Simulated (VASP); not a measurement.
Output of a VASP run:

### OUTCAR
```
 ion  position               nearest neighbor table
   1  0.500  0.000  0.500-   5 1.91   5 1.91   4 2.71   2 2.71   3 2.71   4 2.71   2 2.71   3 2.71
                             3 2.71   3 2.71   2 2.71   4 2.71   4 2.71   2 2.71
   2  0.000  0.500  0.500-   5 1.91   5 1.91   4 2.71   1 2.71   3 2.71   4 2.71   1 2.71   4 2.71
                             4 2.71   1 2.71   3 2.71   3 2.71   3 2.71   1 2.71
   3  0.500  0.500  0.000-   5 1.91   5 1.91   4 2.71   1 2.71   1 2.71   2 2.71   2 2.71   1 2.71
                             4 2.71   1 2.71   2 2.71   4 2.71   2 2.71   4 2.71
   4  0.000  0.000  0.000-   1 2.71   2 2.71   3 2.71   1 2.71   2 2.71   2 2.71   3 2.71   2 2.71
                             1 2.71   3 2.71   1 2.71   3 2.71
   5  0.500  0.500  0.500-   1 1.91   2 1.91   3 1.91   3 1.91   1 1.91   2 1.91
  LATTYP: Found a simple cubic cell.
 ALAT       =     3.8292000000
 Subroutine PRICEL returns:
 Original cell was already a primitive cell.
 Subroutine GETGRP returns: Found 48 space group operations
The static configuration has the point symmetry O_h .
The dynamic configuration has the point symmetry O_h .
The overall configuration has the point symmetry O_h .
 Subroutine INISYM returns: Found 48 space group operations
 Subroutine IBZKPT returns following result:
 Found     20 irreducible k-points:

 Following reciprocal coordinates:
            Coordinates               Weight
  0.000000  0.000000  0.000000      1.000000
  0.142857  0.000000  0.000000      6.000000
  0.285714  0.000000  0.000000      6.000000
  0.428571  0.000000  0.000000      6.000000
  0.142857  0.142857  0.000000     12.000000
  0.285714  0.142857  0.000000     24.000000
  0.428571  0.142857  0.000000     24.000000
  0.285714  0.285714  0.000000     12.000000
  0.428571  0.285714  0.000000     24.000000
  0.428571  0.428571  0.000000     12.000000
  0.142857  0.142857  0.142857      8.000000
  0.285714  0.142857  0.142857     24.000000
  0.428571  0.142857  0.142857     24.000000
  0.285714  0.285714  0.142857     24.000000
  0.428571  0.285714  0.142857     48.000000
  0.428571  0.428571  0.142857     24.000000
  0.285714  0.285714  0.285714      8.000000
  0.428571  0.285714  0.285714     24.000000
  0.428571  0.428571  0.285714     24.000000
  0.428571  0.428571  0.428571      8.000000
   k-points           NKPTS =     20   k-points in BZ     NKDIM =     20   number of bands    NBANDS=     37
   number of dos      NEDOS =    301   number of ions     NIONS =      5
   total plane-waves  NPLWV =  21952
   dimension x,y,z NGX =    28 NGY =   28 NGZ =   28
   dimension x,y,z NGXF=    56 NGYF=   56 NGZF=   56
   ions per type =               3   1   1
   PREC   = accura    normal or accurate (medium, high low for compatibility)
   ISTART =      0    job   : 0-new  1-cont  2-samecut
   ICHARG =      2    charge: 1-file 2-atom 10-const
   ISPIN  =      2    spin polarized calculation?
   LNONCOLLINEAR =      F non collinear calculations
   LSORBIT =      F    spin-orbit coupling
   INIWAV =      1    electr: 0-lowe 1-rand  2-diag
   ENCUT  =  400.0 eV  29.40 Ry    5.42 a.u.   6.24  6.24  6.24*2*pi/ulx,y,z
   NELM   =    100;   NELMIN=  2; NELMDL= -5     # of ELM steps
   EDIFF  = 0.1E-05   stopping-criterion for ELM
   LREAL  =      F    real-space projection
   NLSPLINE    = F    spline interpolate recip. space projectors
   LMAXMIX     =    4 max onsite mixed and CHGCAR
   VOSKOWN=      0    Vosko Wilk Nusair interpolation
   EDIFFG = 0.1E-04   stopping-criterion for IOM
   NSW    =      0    number of steps for IOM
   NBLOCK =      1;   KBLOCK =      1    inner block; outer block
   IBRION =     -1    ionic relax: 0-MD 1-quasi-New 2-CG
   NFREE  =      0    steps in history (QN), initial steepest desc. (CG)
   ISIF   =      2    stress and relaxation
   ISYM   =      2    0-nonsym 1-usesym 2-fastsym
   TEIN   =    0.0    initial temperature
   TEBEG  =    0.0;   TEEND  =   0.0 temperature during run
   SMASS  =  -3.00    Nose mass-parameter (am)
   PSTRESS=    0.0 pullay stress
   NELECT =      54.0000    total number of electrons
   EFERMI =   0.00;   METHOD = LEGACY
   ISMEAR =     0;   SIGMA  =   0.14  broadening in eV -4-tet -1-fermi 0-gaus
   IALGO  =     38    algorithm
   LDIAG  =      T    sub-space diagonalisation (order eigenvalues)
...
```

File OSZICAR:
```
       N       E                     dE             d eps       ncg     rms          rms(c)
DAV:   1     0.547722309816E+03    0.54772E+03   -0.25134E+04  3280   0.191E+03
DAV:   2     0.812180429122E+01   -0.53960E+03   -0.51776E+03  2965   0.510E+02
DAV:   3    -0.477462223594E+02   -0.55868E+02   -0.53563E+02  3294   0.159E+02
DAV:   4    -0.500500692061E+02   -0.23038E+01   -0.22803E+01  3363   0.331E+01
DAV:   5    -0.501287971371E+02   -0.78728E-01   -0.78673E-01  3974   0.535E+00    0.355E+01
DAV:   6    -0.451442525431E+02    0.49845E+01   -0.56740E+01  3488   0.558E+01    0.119E+01
DAV:   7    -0.442860689602E+02    0.85818E+00   -0.86404E+00  3188   0.262E+01    0.853E+00
DAV:   8    -0.443370589252E+02   -0.50990E-01   -0.79842E-01  3346   0.492E+00    0.415E+00
DAV:   9    -0.443603339440E+02   -0.23275E-01   -0.24892E-01  3501   0.337E+00    0.148E+00
DAV:  10    -0.443765789172E+02   -0.16245E-01   -0.51778E-02  3401   0.160E+00    0.103E+00
DAV:  11    -0.443937979852E+02   -0.17219E-01   -0.25852E-02  3600   0.983E-01    0.396E-01
DAV:  12    -0.443970612790E+02   -0.32633E-02   -0.64541E-03  3978   0.455E-01    0.147E-01
DAV:  13    -0.443972404958E+02   -0.17922E-03   -0.66930E-04  3759   0.161E-01    0.831E-02
DAV:  14    -0.443973275781E+02   -0.87082E-04   -0.13521E-04  3654   0.745E-02    0.298E-02
DAV:  15    -0.443973334401E+02   -0.58620E-05   -0.19522E-05  3924   0.269E-02    0.844E-03
DAV:  16    -0.443973337417E+02   -0.30159E-06   -0.13502E-06  2276   0.820E-03
   1 F= -.44397334E+02 E0= -.44376013E+02  d E =-.426411E-01  mag=    -0.0000
```

File OUTCAR:
```
------------------------ aborting loop because EDIFF is reached ----------------------------------------
  FORCE on cell =-STRESS in cart. coord.  units (eV):
  Direction    XX          YY          ZZ          XY          YZ          ZX
  --------------------------------------------------------------------------------------
  Total       -4.2231638     -4.2231638     -4.2231638      0.0000000      0.0000000      0.0000000
  in kB     -120.5103526   -120.5103526   -120.5103526      0.0000000      0.0000000      0.0000000
  external PRESSURE =    -120.5103526 kB  Pullay stress =       0.0000000 kB
  volume of cell :       56.15
      direct lattice vectors                 reciprocal lattice vectors
     3.829200000  0.000000000  0.000000000     0.261151154  0.000000000  0.000000000
     0.000000000  3.829200000  0.000000000     0.000000000  0.261151154  0.000000000
     0.000000000  0.000000000  3.829200000     0.000000000  0.000000000  0.261151154
 POSITION                                       TOTAL-FORCE (eV/Angst)
 -----------------------------------------------------------------------------------
      1.91460      0.00000      1.91460         0.000000      0.000000      0.000000
      0.00000      1.91460      1.91460         0.000000      0.000000      0.000000
      1.91460      1.91460      0.00000         0.000000      0.000000      0.000000
      0.00000      0.00000      0.00000         0.000000      0.000000      0.000000
      1.91460      1.91460      1.91460         0.000000      0.000000      0.000000
 -----------------------------------------------------------------------------------
    total drift:                                0.000000      0.000000      0.000000
  FREE ENERGIE OF THE ION-ELECTRON SYSTEM (eV)
  ---------------------------------------------------
  free  energy   TOTEN  =       -44.3973337417 eV

  energy  without entropy=      -44.3546926057  energy(sigma->0) =      -44.37601317

 total charge

# of ion       s       p       d       tot
------------------------------------------
    1        0.316   6.369   4.328  11.013
    2        0.316   6.369   4.328  11.013
    3        0.316   6.369   4.328  11.013
    4        0.863   0.892   9.999  11.755
    5        1.265   2.511   0.000   3.776
--------------------------------------------------
tot          3.076  22.509  22.985  48.569

 magnetization (x)

# of ion       s       p       d       tot
------------------------------------------
    1        0.000   0.000   0.000   0.000
    2        0.000   0.000   0.000   0.000
    3        0.000   0.000   0.000   0.000
    4       -0.000  -0.000   0.000  -0.000
    5       -0.000  -0.000   0.000  -0.000
--------------------------------------------------
tot         -0.000  -0.000   0.001   0.001
```
(Selected blocks of OUTCAR.)

### POSCAR
```
Cr3GaN
1
    3.8292000000     0.0000000000     0.0000000000
    0.0000000000     3.8292000000     0.0000000000
    0.0000000000     0.0000000000     3.8292000000
Cr Ga N
3 1 1
Direct
  0.5000000000   0.0000000000   0.5000000000
  0.0000000000   0.5000000000   0.5000000000
  0.5000000000   0.5000000000   0.0000000000
  0.0000000000   0.0000000000   0.0000000000
  0.5000000000   0.5000000000   0.5000000000
```

Question: Write an INCAR and KPOINTS that could have produced this output.

Answer: This is not unique; one that fits is the input of the run itself, PBEsol GGA, plane waves, VASP's PBE PAW potentials (set 64).

KPOINTS:
```
K-points
0
G
  7 7 7
0 0 0
```

INCAR:
```
ALGO  =  Normal
EDIFF  =  1E-6
ENCUT  =  400
GGA  =  PS
ISIF  =  2
ISMEAR  =  0
ISPIN  =  2
LASPH  =  T
LCHARG  =  F
LMAXMIX  =  4
LORBIT  =  11
LREAL  =  F
LWAVE  =  F
NELM  =  100
PREC  =  Accurate
SIGMA  =  0.136
SYSTEM  =  Cr3GaN
```

POTCAR, in this order: Cr_pv Ga_d N (PBE.64 set). Program: vasp_std. The INCAR's line for the spin-polarised start is left out here.

At this cut-off the stress carries a Pulay error, which pulls relaxed volumes low. The run has a spin-polarised start. Other spin orders were not tried in this run.

The structure comes from a computed database's Cr3GaN entry (Pm-3m); how it stands against other phases isn't given here. The cell was not relaxed at this level.
